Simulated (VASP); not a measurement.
All values below come from r2SCAN meta-GGA, VASP's PBE PAW potentials (set 64) (plane waves; VASP).

VASP ran on this input.

### POSCAR
```
BAs
1
   -0.0000000000     2.3932101388     2.3932101388
    2.3932101388    -0.0000000000     2.3932101388
    2.3932101388     2.3932101388    -0.0000000000
B As
1 1
Direct
  0.0104462202  -0.0104462202   0.0104462202
  0.2500000000   0.2500000000   0.2500000000
```

INCAR:
```
ENCUT = 600
PREC = Accurate
LASPH = .TRUE.
METAGGA = R2SCAN
LCHARG = .FALSE.
EDIFF = 1E-7
NELM = 100
LMIXTAU = .TRUE.
LWAVE = .FALSE.
LREAL = .FALSE.
LMAXMIX = 4   # l cut-off of mixed one-centre charges
ISMEAR = 0   # Gaussian
SYSTEM = BAs
SIGMA = 0.05
ALGO = Normal   # blocked Davidson
ISIF = 2   # forces and stress, cell fixed
```

**KPOINTS**
```
Automatic mesh
0
G
10 10 10
0 0 0
```

POTCAR, in this order: B As (PBE.64 set). Program: vasp_std.

What VASP printed:

OSZICAR:
```
       N       E                     dE             d eps       ncg     rms          rms(c)
DAV:   1     0.522044020487E+01    0.52204E+01   -0.43552E+03  2736   0.101E+03
DAV:   2    -0.234271622649E+02   -0.28648E+02   -0.27600E+02  4208   0.119E+02
DAV:   3    -0.238269667898E+02   -0.39980E+00   -0.39980E+00  3016   0.188E+01
DAV:   4    -0.238276230255E+02   -0.65624E-03   -0.65624E-03  4256   0.820E-01
DAV:   5    -0.238276232685E+02   -0.24296E-06   -0.24296E-06  3008   0.102E-02    0.496E+00
DAV:   6    -0.221866737383E+02    0.16409E+01   -0.10479E+00  3352   0.729E+00    0.288E+00
DAV:   7    -0.220153760049E+02    0.17130E+00   -0.45775E-01  2960   0.435E+00    0.825E-01
DAV:   8    -0.220533957680E+02   -0.38020E-01   -0.21564E-01  2736   0.428E+00    0.388E-01
DAV:   9    -0.221938274979E+02   -0.14043E+00   -0.18883E-02  2888   0.129E+00    0.201E-01
DAV:  10    -0.221982306243E+02   -0.44031E-02   -0.25383E-04  4216   0.158E-01    0.194E-01
DAV:  11    -0.222181051538E+02   -0.19875E-01   -0.13861E-03  2736   0.437E-01    0.129E-01
DAV:  12    -0.222362683637E+02   -0.18163E-01   -0.97725E-03  3528   0.106E+00    0.702E-02
DAV:  13    -0.222362707811E+02   -0.24174E-05   -0.93622E-05  2736   0.110E-01    0.528E-02
DAV:  14    -0.222362764678E+02   -0.56867E-05   -0.99193E-06  4040   0.367E-02    0.296E-02
DAV:  15    -0.222363213250E+02   -0.44857E-04   -0.23414E-05  3656   0.554E-02    0.354E-03
DAV:  16    -0.222363274646E+02   -0.61396E-05   -0.40826E-06  3712   0.213E-02    0.671E-03
DAV:  17    -0.222363283888E+02   -0.92417E-06   -0.14679E-06  2984   0.148E-02    0.147E-03
DAV:  18    -0.222363291095E+02   -0.72069E-06   -0.25646E-07  2624   0.450E-03    0.848E-04
DAV:  19    -0.222363289228E+02    0.18674E-06   -0.47970E-08  1368   0.176E-03    0.273E-04
DAV:  20    -0.222363289738E+02   -0.51058E-07   -0.33786E-09  1368   0.628E-04
   1 F= -.22236329E+02 E0= -.22236329E+02  d E =-.125500E-10
```

File OUTCAR:
```
------------------------ aborting loop because EDIFF is reached ----------------------------------------
  FORCE on cell =-STRESS in cart. coord.  units (eV):
  Direction    XX          YY          ZZ          XY          YZ          ZX
  --------------------------------------------------------------------------------------
  Total        0.0427068      0.0057850      0.0427068      0.0000000      0.0000000      0.3352890
  in kB        2.4959437      0.3380985      2.4959437      0.0000000      0.0000000     19.5955469
  external PRESSURE =       1.7766620 kB  Pullay stress =       0.0000000 kB
  volume of cell :       27.41
      direct lattice vectors                 reciprocal lattice vectors
     0.000000000  2.393210139  2.393210139    -0.208924403  0.208924403  0.208924403
     2.393210139  0.000000000  2.393210139     0.208924403 -0.208924403  0.208924403
     2.393210139  2.393210139  0.000000000     0.208924403  0.208924403 -0.208924403
 POSITION                                       TOTAL-FORCE (eV/Angst)
 -----------------------------------------------------------------------------------
      2.39321      0.05000      2.39321        -0.000000     -0.847779     -0.000000
      1.19661      1.19661      1.19661         0.000000      0.847779      0.000000
 -----------------------------------------------------------------------------------
    total drift:                                0.000000     -0.000010      0.000000
  FREE ENERGIE OF THE ION-ELECTRON SYSTEM (eV)
  ---------------------------------------------------
  free  energy   TOTEN  =       -22.2363289738 eV

  energy  without entropy=      -22.2363289738  energy(sigma->0) =      -22.23632897
```
(Selected blocks of OUTCAR.)

The compound is BAs in the zinc blende structure. This cell was strained or had an atom moved on purpose.
